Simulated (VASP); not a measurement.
```
CELL_PARAMETERS angstrom
      0.00000     3.35583     3.35583
      3.35583     0.00000     3.35583
      3.35583     3.35583     0.00000
ATOMIC_POSITIONS crystal
  Sr 0.99588 0.98887 0.02119
  Te 0.50412 0.51113 0.47881
```

These are PBE GGA, VASP's PBE PAW potentials (set 64) (plane waves; VASP) values and carry that method's errors. Settings: 300 eV cut-off, 6×6×6 Γ-centred mesh, Gaussian smearing of 0.010 eV, potentials Sr_sv Te.

Question: What does the run give for the energy per atom (σ→0), largest force?

Answer: 
```yaml
energy per atom (σ→0): -4.117 eV/atom
largest_force: 0.00787 Ha/bohr
```

Only differences to runs with the same potentials and settings are physical.

The structure comes from a computed database's SrTe entry; how it stands against other phases isn't given here. The cell was not relaxed at this level, atoms are displaced from their ideal sites.
